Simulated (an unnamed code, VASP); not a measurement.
# CuF: VASP beside the unnamed code

Aim: how closely do two programs agree when they are given the same cell, functional and k mesh? The cell is generated by rule, not measured, and may not be a known phase. The cell is taken from a series of runs on this material, whose earlier steps may have relaxed or scaled it; both programs get it as it stands.

Method: plane waves, with VASP 6.6.1 beside it; single point at PBE, in the unnamed code.

The structure was built from a prototype and need not be the compound's stable phase.

### 1. Starting point

The structure is hexagonal, space group P6_3/mcm (No. 193). Conventional cell: a = 6.121 Å, b = 6.121 Å, c = 5.532 Å, α = 90.00°, β = 90.00°, γ = 120.00°. Nearest to Cu lie 3 F at 2.15 to 2.20 Å. F has 3 Cu at 2.15 to 2.20 Å nearest. Farther neighbours and most contacts between anions are not listed.

### 2. The unnamed code: single point, PBE

The unnamed code runs on its default PAW (the set named soft_2) files.

A single point gives forces, pressure and levels at one fixed geometry, so differences don't come from the geometry; what else differs is listed under the comparison.

input.yaml

```yaml
crystal:
  lattice:
    - [0.0, 0.0, -5.532231747]
    - [0.0, -6.1205123662, 0.0]
    - [-5.3005191933, -3.0602561831, 0.0]
  atoms:
    - { symbol: Cu, position: [0.75, 0.333335431, 0.5686359777] }
    - { symbol: Cu, position: [0.75, 1.098030689, 0.3333312356] }
    - { symbol: Cu, position: [0.75, 0.5686374363, 1.0980327866] }
    - { symbol: Cu, position: [0.25, 0.5686359777, 0.333335431] }
    - { symbol: Cu, position: [0.25, 0.333338348, 0.0980271326] }
    - { symbol: Cu, position: [0.25, 1.0980327866, 0.5686374362] }
    - { symbol: F, position: [0.75, 0.7468000482, 0.3333317438] }
    - { symbol: F, position: [0.75, 0.3333291091, -0.0801304745] }
    - { symbol: F, position: [0.75, 0.9198650289, 0.7467987308] }
    - { symbol: F, position: [0.25, 0.3333317438, 0.7468000482] }
    - { symbol: F, position: [0.25, 0.9198666185, 0.333334923] }
    - { symbol: F, position: [0.25, 0.7467987308, 0.9198650289] }
kpoints:
  mp_grid: { grid: [6, 6, 6] }
hamiltonian:
  xc: pbe
scf:
  occupations: { method: methfessel_paxton, width: 0.15 }
output:
  forces: true
  stress: true
  eigenvalues: true
```

The run is started by

```
> dft run input.yaml --threads 4 --pin off --max-ram 7168MiB --backend cpu --events-out ev --progress --plain --runs-dir out
```

Numbers of over 12 decimals in the logs are rounded to 6 here.

Log:

```text
Warning: the atoms were moved onto the symmetric positions of the space group found under crystal.symmetry.tolerance 1.0e-5 (fractional; no operation is sought that the atoms, as they stand in a round, miss by more than twice it, and no atom is moved by as much as it), and the run uses the moved positions. Before a round's move an operation carried an atom to 5.14e-5 Å from where it should land, the largest such dist [...]
Engine: dft, aarch64-unknown-linux-gnu
Pseudopotentials: kind: paw
Pseudopotential: Cu, paw, valence charge 19, recommended cutoff 420 eV (normal), Cu.paw
Pseudopotential: F, paw, valence charge 7, recommended cutoff 420 eV (normal), F.paw
Functional definition: PBE
  parameter kappa = 0.804
  parameter beta = 0.066725
  exchange = pbe_x(kappa = kappa, mu = beta*pi^2/3)
  correlation = pbe_c(beta = beta)
Crystal: 12 atoms, lattice volume = 179.476 Å³
Basis set: ecut = 420 eV, 3505 PW (Γ), exchange–correlation on 80×90×90 points (8 copies of the dense FFT grid, shifted against one another)
Bands: 94, of which v1, the nominal top of the filled ones, is band 78 counted from 1 (77 counted from 0)
Symmetry: 24 space group operations
Space group: P63/mcm (ITA 193), of the structure as read, at distance tolerance 5.6e-5 Å
k-points: 28 of 216
Non-local potential: Cu, projectors of the file, l = 0: 3, l = 1: 2, l = 2: 3, l = 3: 1
Non-local potential: F, projectors of the file, l = 0: 2, l = 1: 2, l = 2: 1
PAW form: soft (Blöchl's): semilocal exchange-correlation on the pseudo side does not see the compensation charge
PAW one-centre angular grid: Cu, 590 points (default); XC on 64 Gauss nodes
PAW one-centre angular grid: F, 110 points (default); XC on 64 Gauss nodes
Initial density: superposition of atomic densities (neutral atoms: chi_scale 0, normalization atom), corrected by the library's trained network
Initial wavefunctions: pseudopotential atomic-orbital guess
Functional: x = pbe(κ = 0.804, μ = 0.219515), c = pbe(β = 0.066725)
SCF iter   1: F=—  HF=-44595.091842 eV  |F-HF|=—  |Δ(HF+E_count)|=         —  Δρ=4.38e-3  dr2=1.04e-2  ethr=1.77e-3  ⟨swp⟩=5.0  Hψ=9443  notcnv=0  defer=42
preconditioner: auto → LDOS  [insulator: Δε(μ)=0.134 eV  Ē_g=11.024 eV  σ=0.150 eV  W_gap=0.68  n_scr=70 (ndim 8)  ℏωp=28.8 eV  f_vac=0.191  D(μ)=2.14/eV (n_scr^D=8)  ε∞_Penn≈7.8  β→1.0]
SCF iter   2: F=—  HF=-44595.092623 eV  |F-HF|=—  |Δ(HF+E_count)|=   7.81e-4  S|Δr|=    0.00e0  Δρ=2.86e-3  dr2=1.17e-2  ethr=6.67e-6  ⟨swp⟩=2.1  Hψ=4724  notcnv=0  defer=66
SCF iter   3: F=—  HF=-44595.092346 eV  |F-HF|=—  |Δ(HF+E_count)|=   2.77e-4  S|Δr|=    0.00e0  Δρ=3.19e-3  dr2=1.17e-2  ethr=6.67e-6  ⟨swp⟩=2.1  Hψ=4409  notcnv=0  defer=66
SCF iter   4: F=—  HF=-44595.089814 eV  |F-HF|=—  |Δ(HF+E_count)|=   2.53e-3  S|Δr|=    0.00e0  Δρ=1.10e-3  dr2=1.71e-3  ethr=6.67e-6  ⟨swp⟩=2.0  Hψ=3028  notcnv=0  defer=10
automatic band count: iteration 4 solves 90 bands in place of 94: the levels show a gap, and the empty bands left out lie too high to hold charge; the band table lists the bands solved (type scf.n_extra_bands for more)
SCF iter   5: F=—  HF=-44595.089402 eV  |F-HF|=—  |Δ(HF+E_count)|=   4.13e-4  S|Δr|=    0.00e0  Δρ=2.68e-4  dr2=8.99e-5  ethr=1.09e-6  ⟨swp⟩=2.4  Hψ=3431  notcnv=0  defer=10
SCF iter   6: F=—  HF=-44595.089344 eV  |F-HF|=—  |Δ(HF+E_count)|=   5.73e-5  S|Δr|=    0.00e0  Δρ=2.17e-5  dr2=6.06e-7  ethr=5.76e-8  ⟨swp⟩=2.0  Hψ=3515  notcnv=0  defer=10
SCF iter   7: F=-44595.089344 eV  HF=-44595.089344 eV  |F-HF|=2.41e-8  |Δ(HF+E_count)|=   1.43e-8  S|Δr|=    0.00e0  Δρ=5.49e-6  dr2=3.57e-8  ethr=6.41e-11  ⟨swp⟩=8.7  Hψ=10544  notcnv=0
SCF 1 converged in 7 iterations: F = -44595.089344 eV  dr2 = 3.57e-8
  greatest PAW one-centre occupation: 1.000 electrons in one spin orbital (limit 2), on the Cu atom at site 4 (counted from 0), in its partial waves of l = 0
SCF converged after 7 iterations
Stability not checked: this state was not tested for a lower state beside it, because cold or Methfessel-Paxton smearing, or corrected tetrahedra, fill the levels in a way that the test cannot read (fill_not_monotonic; see scf.lower_state_search)
Free energy (F): -44595.089344 eV
Harris-Foulkes:  -44595.089344 eV  (|F-HF|=2.41e-8)
Internal energy: -44595.109391 eV  (E = F + TS)
E sigma→0 (E₀):  -44595.094356 eV
Entropy (-TS):   0.020047 eV (1.671 meV/atom)
Fermi energy:    5.610242 eV
Step filling:    the computed levels leave a gap of 0.1169 eV = 0.8 smearing widths at the electron count; against every level under it full and every level over it empty, smearing changes F+E_penalty+E_count by +8.240 meV and its σ→0 estimate by +3.228 meV
--- Per-component energies (eV) ---
  E_band       = -3410.839320
  E_kinetic    = 3010.234578
  E_local      = -36733.784665  (includes V_loc(G=0)·N_el)
  E_nonlocal   = 2859.539157
  E_hartree    = 15976.902885
  E_xc         = -991.632542
  E_vxc        = -1273.568753  (∫ρ·V_xc dr)
  E_paw        = -11244.428717  (= ΣΔE_a)
  E_vpaw       = -3227.084283  (= ΣTr[D̂ρ^β])
  E_aug_tail   = 0.013480  (compensation charges beyond the density's cutoff)
  E_ewald      = -17471.953569
  E_smearing   = 0.020047  (= −TS)
  E_closure    = -0.000000  (closes the sum)
  Σ components = -44595.089344   (vs F -44595.089344, Δ=0.00e0)
--- Forces (eV/Å), atoms counted from 1 ---
  atom   1  Cu    -0.45759963    -0.26419527     0.00000000
  atom   2  Cu     0.00000000     0.52839053    -0.00000000
  atom   3  Cu     0.45759963    -0.26419527    -0.00000000
  atom   4  Cu     0.00000000    -0.52839053     0.00000000
  atom   5  Cu     0.45759963     0.26419527     0.00000000
  atom   6  Cu    -0.45759963     0.26419527    -0.00000000
  atom   7  F     -0.00000000     0.77085589     0.00000000
  atom   8  F     -0.66758078    -0.38542794     0.00000000
  atom   9  F      0.66758078    -0.38542794     0.00000000
  atom  10  F      0.66758078     0.38542794     0.00000000
  atom  11  F      0.00000000    -0.77085589     0.00000000
  atom  12  F     -0.66758078     0.38542794     0.00000000
  max |Σ_I F_I| component: 5.55e-17 eV/Å
--- Stress (GPa, compression-positive) ---
      -12.215717       0.000000      -0.000000
        0.000000     -12.215717       0.000000
       -0.000000      -0.000000      -3.822304
  P = ⅓ Tr σ = -9.4179 GPa (-94.179 kbar)
--- Band table (eV; the first three rows and the last of 28) ---
  k-point 0: bands = [... 74 lower, 5.0544, 5.1318, 5.1953, 5.1995, 5.6684, 8.3371, 9.0513, 10.1918, ... 8 higher]
  k-point 1: bands = [... 74 lower, 5.0840, 5.2076, 5.2096, 5.3204, 5.7808, 8.4035, 8.9537, 9.3491, ... 8 higher]
  k-point 2: bands = [... 74 lower, 5.0766, 5.2615, 5.3698, 5.4842, 5.9557, 8.3184, 8.5248, 8.7675, ... 8 higher]
  k-point 27: bands = [... 74 lower, 5.3885, 5.3885, 5.3885, 5.3885, 6.2522, 6.2522, 9.3481, 9.3481, ... 8 higher]
```

Elapsed: 6.7 s, on 4 threads of Arm Neoverse V2, shared host.

The run ends at a pressure of -9.42 GPa, with forces up to 0.77 eV/Å.

### 3. VASP: single point, PBE

The same cell, functional, mesh and smearing now go to VASP, with its own data sets and cutoff.

Lines of VASP's logs that name or quote its potential files are left out.

INCAR

```
SYSTEM = CuF
PREC = Accurate
ENCUT = 600
EDIFF = 1E-06
NELM = 120
ISMEAR = 1
SIGMA = 0.15
LREAL = .FALSE.
ALGO = Normal
GGA = PE
NBANDS = 66
LASPH = .TRUE.
LORBIT = 11
LWAVE = .FALSE.
LCHARG = .FALSE.
ISIF = 2
GGA_COMPAT = .FALSE.
EFERMI = MIDGAP
KPAR = 2
```

POSCAR

```
CuF
1.0
    0.0000000000      0.0000000000     -5.5322317470
    0.0000000000     -6.1205123662      0.0000000000
   -5.3005191933     -3.0602561831      0.0000000000
Cu F
6 6
Direct
    0.7500000000      0.3333354310      0.5686386681
    0.7500000000      0.0980321939      0.3333354310
    0.7500000000      0.5686386681      0.0980321939
    0.2500000000      0.5686386681      0.3333354310
    0.2500000000      0.3333354310      0.0980321939
    0.2500000000      0.0980321939      0.5686386681
    0.7500000000      0.7468016613      0.3333354310
    0.7500000000      0.3333354310      0.9198692007
    0.7500000000      0.9198692007      0.7468016613
    0.2500000000      0.3333354310      0.7468016613
    0.2500000000      0.9198692007      0.3333354310
    0.2500000000      0.7468016613      0.9198692007
```

KPOINTS

```
Automatic mesh
0
Gamma
6 6 6
0 0 0
```

The projector-augmented-wave data sets are Cu and F (PBE family, release 64).

The run is started by

```
> mpirun -np 2 vasp_std
```

Log:

```text
[banner, memory and clock lines left out]
running    2 mpi-ranks, on    1 nodes
 distrk:  each k-point on    1 cores,    2 groups
 distr:  one band on    1 cores,    1 groups

 POSCAR found type information on POSCAR CuF
 POSCAR found :  2 types and      12 ions
 LDA part: xc-table for (Slater+PW92), standard interpolation
 POSCAR, INCAR and KPOINTS ok, starting setup
 FFT: planning ... GRIDC
 FFT: planning ... GRID_SOFT
 FFT: planning ... GRID
 WAVECAR not read
 entering main loop
       N       E                     dE             d eps       ncg     rms          rms(c)
DAV:   1     0.153711916887E+04    0.15371E+04   -0.52566E+04  3696   0.258E+03
DAV:   2     0.325915997772E+03   -0.12112E+04   -0.11367E+04  3768   0.614E+02
DAV:   3    -0.113809202990E+02   -0.33730E+03   -0.31806E+03  5020   0.316E+02
DAV:   4    -0.524953012675E+02   -0.41114E+02   -0.39918E+02  5620   0.121E+02
DAV:   5    -0.534233099032E+02   -0.92801E+00   -0.92289E+00  5248   0.255E+01    0.207E+01
DAV:   6    -0.487201202404E+02    0.47032E+01   -0.85830E+01  5390   0.104E+02    0.166E+01
DAV:   7    -0.438928582734E+02    0.48273E+01   -0.17120E+01  4872   0.101E+02    0.483E+00
DAV:   8    -0.441629689216E+02   -0.27011E+00   -0.49887E+00  4928   0.103E+01    0.198E+00
DAV:   9    -0.440618477278E+02    0.10112E+00   -0.26216E-01  5184   0.550E+00    0.688E-01
DAV:  10    -0.440604393458E+02    0.14084E-02   -0.10002E-01  5654   0.308E+00    0.354E-01
DAV:  11    -0.440596825936E+02    0.75675E-03   -0.73337E-03  5150   0.114E+00    0.103E-01
DAV:  12    -0.440601216652E+02   -0.43907E-03   -0.23596E-03  5048   0.276E-01    0.661E-02
DAV:  13    -0.440600833959E+02    0.38269E-04   -0.49495E-04  5304   0.164E-01    0.256E-02
DAV:  14    -0.440600746846E+02    0.87113E-05   -0.78116E-05  5184   0.893E-02    0.414E-03
DAV:  15    -0.440600745387E+02    0.14589E-06   -0.19339E-06  2864   0.197E-02
   1 F= -.44060075E+02 E0= -.44066707E+02  d E =0.198962E-01
```

Hardware: 2 MPI ranks of Intel Xeon 6975P-C (Granite Rapids), shared host.

OUTCAR, selected parts (step 3):

```text
ion  position               nearest neighbor table
   1  0.750  0.333  0.569-   8 2.15   7 2.20   9 2.20   3 2.49   2 2.49
   2  0.750  0.098  0.333-   7 2.15   9 2.20   8 2.20   3 2.49   1 2.49
   3  0.750  0.569  0.098-   9 2.15   7 2.20   8 2.20   1 2.49   2 2.49
   4  0.250  0.569  0.333-  11 2.15  10 2.20  12 2.20   6 2.49   5 2.49
   5  0.250  0.333  0.098-  10 2.15  11 2.20  12 2.20   6 2.49   4 2.49
   6  0.250  0.098  0.569-  12 2.15  11 2.20  10 2.20   5 2.49   4 2.49
   7  0.750  0.747  0.333-   2 2.15   1 2.20   3 2.20
   8  0.750  0.333  0.920-   1 2.15   2 2.20   3 2.20
   9  0.750  0.920  0.747-   3 2.15   2 2.20   1 2.20
  10  0.250  0.333  0.747-   5 2.15   4 2.20   6 2.20
  11  0.250  0.920  0.333-   4 2.15   6 2.20   5 2.20
  12  0.250  0.747  0.920-   6 2.15   4 2.20   5 2.20

  LATTYP: Found a hexagonal cell.
 ALAT       =     6.1205123662
 C/A-ratio  =     0.9038837627

 Subroutine GETGRP returns: Found 24 space group operations
 (whereof  4 operations were pure point group operations)

The static configuration has the point symmetry     .
 The point group associated with its full space group is D_6h.

 Found     28 irreducible k-points:

   k-points           NKPTS =     28   k-points in BZ     NKDIM =     28   number of bands    NBANDS=     66

   dimension x,y,z NGX =    48 NGY =   50 NGZ =   50
   dimension x,y,z NGXF=    96 NGYF=  100 NGZF=  100

   ENCUT  =  600.0 eV  44.10 Ry    6.64 a.u.  11.05 12.22 12.22*2*pi/ulx,y,z

   NELECT =     108.0000    total number of electrons

 k-points in reciprocal lattice and weights: Automatic mesh
   0.00000000  0.00000000  0.00000000       0.005
   0.16666667  0.00000000  0.00000000       0.009
   0.33333333  0.00000000  0.00000000       0.009
   0.50000000  0.00000000  0.00000000       0.005
   0.00000000  0.16666667  0.00000000       0.028
   0.16666667  0.16666667  0.00000000       0.056
   0.33333333  0.16666667  0.00000000       0.056
   0.50000000  0.16666667  0.00000000       0.028
   0.00000000  0.33333333  0.00000000       0.028
[...]
0.33333333 -0.33333333  0.33333333       0.019
   0.50000000 -0.33333333  0.33333333       0.009

 average (electrostatic) potential at core
       1 -68.7716       2 -68.7716       3 -68.7716       4 -68.7717       5 -68.7717
       6 -68.7717       7 -77.7742       8 -77.7742       9 -77.7742      10 -77.7742
      11 -77.7742      12 -77.7742

 E-fermi :   1.1316

 k-point     1 :       0.0000    0.0000    0.0000
  band No.  band energies     occupation
    ...
     50       0.5730      2.00000
     51       0.5730      2.00000
     52       0.6523      2.00006
     53       0.7138      2.00059
     54       0.7182      2.00069
     55       1.1970      0.33351
     56       3.8724     -0.00000
     57       4.5909      0.00000
     58       5.7380      0.00000
     59       5.7380      0.00000
    ...

 k-point     2 :       0.1667    0.0000    0.0000
  band No.  band energies     occupation
    ...
     50       0.5689      2.00000
     51       0.5689      2.00000
     52       0.6164      2.00001
     53       0.7141      2.00060
     54       0.7180      2.00068
     55       1.2413      0.05911
     56       3.0005     -0.00000
     57       5.7831      0.00000
     58       5.7881      0.00000
     59       5.7881      0.00000
    ...

 k-point     3 :       0.3333    0.0000    0.0000
  band No.  band energies     occupation
    ...
     50       0.5496      2.00000
     51       0.5545      2.00000
     52       0.5545      2.00000
     53       0.7149      2.00061
     54       0.7172      2.00066
     55       1.3803     -0.04080
     56       2.1777     -0.00000
     57       5.9515      0.00000
     58       5.9515      0.00000
     59       6.7512      0.00000
    ...

  Total      -13.7786374    -13.7786374     -4.5566627      0.0000000      0.0000000      0.0000000
  in kB     -123.0014687   -123.0014687    -40.6771867      0.0000000      0.0000000      0.0000000
  external PRESSURE =     -95.5600414 kB  Pullay stress =       0.0000000 kB

  energy-cutoff  :      600.00
  volume of cell :      179.48
      direct lattice vectors                 reciprocal lattice vectors
     0.000000000  0.000000000 -5.532231747     0.000000000  0.000000000 -0.180758877
     0.000000000 -6.120512366  0.000000000     0.094330382 -0.163385014  0.000000000
    -5.300519193 -3.060256183  0.000000000    -0.188660764  0.000000000  0.000000000

 POSITION                                       TOTAL-FORCE (eV/Angst)
 -----------------------------------------------------------------------------------
     -3.01408     -3.78036     -4.14917        -0.470906     -0.271877     -0.000000
     -1.76685     -1.62010     -4.14917         0.000000      0.543755     -0.000000
     -0.51962     -3.78036     -4.14917         0.470906     -0.271877     -0.000000
     -1.76685     -4.50045     -1.38306         0.000000     -0.543755     -0.000000
     -0.51962     -2.34019     -1.38306         0.470906      0.271877     -0.000000
     -3.01408     -2.34019     -1.38306        -0.470906      0.271877     -0.000000
     -1.76685     -5.59090     -4.14917         0.000000      0.784568      0.000000
     -4.87578     -4.85522     -4.14917        -0.679456     -0.392284     -0.000000
     -3.95844     -7.91548     -4.14917         0.679456     -0.392284      0.000000
     -3.95844     -4.32559     -1.38306         0.679456      0.392284      0.000000
     -1.76685     -6.65016     -1.38306         0.000000     -0.784568      0.000000
     -4.87578     -7.38584     -1.38306        -0.679456      0.392284     -0.000000
 -----------------------------------------------------------------------------------
    total drift:                                0.039329      0.022703      0.000000

  FREE ENERGIE OF THE ION-ELECTRON SYSTEM (eV)
  ---------------------------------------------------
  free  energy   TOTEN  =       -44.0600745387 eV

  energy  without entropy=      -44.0799707454  energy(sigma->0) =      -44.06670661

 total charge
# of ion       s       p       d       tot
------------------------------------------
    1        0.265   0.176   9.255   9.696
    2        0.265   0.176   9.255   9.696
    3        0.265   0.176   9.255   9.696
    4        0.265   0.176   9.255   9.696
    5        0.265   0.176   9.255   9.696
    6        0.265   0.176   9.255   9.696
    7        1.734   4.277   0.000   6.011
    8        1.734   4.277   0.000   6.011
    9        1.734   4.277   0.000   6.011
   10        1.734   4.277   0.000   6.011
   11        1.734   4.277   0.000   6.011
   12        1.734   4.277   0.000   6.011
--------------------------------------------------
tot         11.994  26.717  55.531  94.242

[... 3 further parts left out ...]
```

This run has no spin polarisation, although Cu can carry a moment. The gap is read on the k-mesh alone, so it is an upper bound where the band edges lie off the mesh. The gap is under twice the smearing width, so the edge states are partly filled and the run can't tell a small gap from a semimetal. Methfessel-Paxton smearing is not meant for a cell with a gap.

### 4. Side by side

Known differences besides the PAW data sets themselves: the data sets differ in valence electrons: 156 a cell in the unnamed code, 108 in VASP; the data sets hold 156 valence electrons in the unnamed code (default PAW (the set named soft_2) files) and 108 in VASP; the cutoff is 420 eV in the unnamed code and 600 eV in VASP. Total energies have different zeros and are not compared.

Both answers:

| quantity | unnamed code | VASP | difference |
| --- | --- | --- | --- |
| pressure (GPa) | -9.42 | -9.56 | +0.14 |

Forces on 10 of the 12 atoms, picked by the larger force of the two programs (eV/Å; atoms numbered as in POSCAR):

| atom | unnamed code x, y, z | VASP x, y, z |
| --- | --- | --- |
| Cu1 | -0.458, -0.264, 0.000 | -0.471, -0.272, 0.000 |
| Cu3 | 0.458, -0.264, 0.000 | 0.471, -0.272, 0.000 |
| Cu5 | 0.458, 0.264, 0.000 | 0.471, 0.272, 0.000 |
| Cu6 | -0.458, 0.264, 0.000 | -0.471, 0.272, 0.000 |
| F7 | 0.000, 0.771, 0.000 | 0.000, 0.785, 0.000 |
| F8 | -0.668, -0.385, 0.000 | -0.679, -0.392, 0.000 |
| F9 | 0.668, -0.385, 0.000 | 0.679, -0.392, 0.000 |
| F10 | 0.668, 0.385, 0.000 | 0.679, 0.392, 0.000 |
| F11 | 0.000, -0.771, 0.000 | 0.000, -0.785, 0.000 |
| F12 | -0.668, 0.385, 0.000 | -0.679, 0.392, 0.000 |

The forces differ by 8.4 meV/Å r.m.s., which is 2.2 % of the r.m.s. force of 0.39 eV/Å (both taken over all components).

(Part 1 of 2 ends here.)

[Lines on the potential files, build, host, timing and source positions are cut from VASP's logs without a mark.]

[Logs are printed without paths, hosts, clocks, repeated set-up lines and the standing remarks that a program may print on its own settings, such as how far it seeks lower states.]

[Hosts, paths, dates, database ids (printed as entryN), source tags and the programs' standing remarks are cut or masked in the printed files.]
